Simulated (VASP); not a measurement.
A VASP 6.6.1 single-point calculation on SrZrO3

INCAR

```
NELM = 66
LCHARG = .FALSE.
PREC = Accurate
LASPH = .TRUE.
GGA = PE
LWAVE = .FALSE.
EDIFF = 1E-6
NSW = 0
IBRION = -1
SIGMA = 0.02
ISMEAR = -1
NBANDS = 28
ISIF = 2
LREAL = .FALSE.
ENCUT = 520
```

KPOINTS

```
KPOINTS created by Atomic Simulation Environment
0
Gamma
6 6 6
0 0 0
```

POSCAR

```
Sr Zr O
 1.0000000000000000
     4.0232375669999998    0.0000000000000000    0.0000000000000000
     0.0000000000000000    4.0232375669999998    0.0000000000000000
     0.0000000000000000    0.0000000000000000    4.2098826088000001
 Sr  Zr  O
   1   1   3
Cartesian
  0.0000000000000000  0.0000000000000000  0.0000000000000000
  2.0116187834999995  2.0116187834999995  2.1049413043999992
  2.0116187834999995  2.0116187834999995  0.0000000000000000
  2.0116187834999995  0.0000000000000000  2.1049413043999992
  0.0000000000000000  2.0116187834999995  2.1049413043999992
```

The recommended PBE PAW datasets give the neutral cell 40 valence electrons.

Command

```
mpirun -np 1 vasp_std
```

Problem. How does this run end, and what does it give?

Solution. It converged. Results: gap between bands v and c on the k mesh 3.33 eV; least direct gap on the k mesh 3.54 eV; pressure 12.2 GPa. Band v is the last that the valence electrons fill when counted band by band, and c is the next.

OSZICAR

```
N       E                     dE             d eps       ncg     rms          rms(c)
DAV:   1     0.303260071816E+03    0.30326E+03   -0.22487E+04  2240   0.143E+03
DAV:   2    -0.281484904430E+02   -0.33141E+03   -0.32185E+03  2748   0.361E+02
DAV:   3    -0.479182153537E+02   -0.19770E+02   -0.19699E+02  3576   0.800E+01
DAV:   4    -0.484011501699E+02   -0.48293E+00   -0.48230E+00  3236   0.106E+01
DAV:   5    -0.484066811864E+02   -0.55310E-02   -0.55306E-02  3156   0.106E+00    0.348E+01
DAV:   6    -0.411206965415E+02    0.72860E+01   -0.35768E+01  2736   0.366E+01    0.174E+01
DAV:   7    -0.411095123549E+02    0.11184E-01   -0.23088E+00  3080   0.841E+00    0.114E+01
DAV:   8    -0.411058712485E+02    0.36411E-02   -0.29463E-01  2616   0.419E+00    0.125E+00
DAV:   9    -0.410970485951E+02    0.88227E-02   -0.72142E-02  2984   0.153E+00    0.625E-01
DAV:  10    -0.410979236862E+02   -0.87509E-03   -0.85779E-03  3252   0.684E-01    0.254E-01
DAV:  11    -0.410980376600E+02   -0.11397E-03   -0.43366E-04  2872   0.158E-01    0.614E-02
DAV:  12    -0.410980917263E+02   -0.54066E-04   -0.87810E-05  2844   0.695E-02    0.148E-02
DAV:  13    -0.410980938752E+02   -0.21489E-05   -0.60944E-06  3204   0.164E-02    0.126E-02
DAV:  14    -0.410980937441E+02    0.13115E-06   -0.11983E-06  2256   0.935E-03
   1 F= -.41098094E+02 E0= -.41098094E+02  d E =-.148142E-12
```

On sound settings PBE gives a gap of 3.33 eV on its mesh and a pressure of 12.2 GPa for the intended cell.

Run time: the VASP run behind this (5 atoms in its input) took 52 s (wall time) on one MPI rank of Intel Xeon Platinum 8488C. The host was shared, so the time is rough.
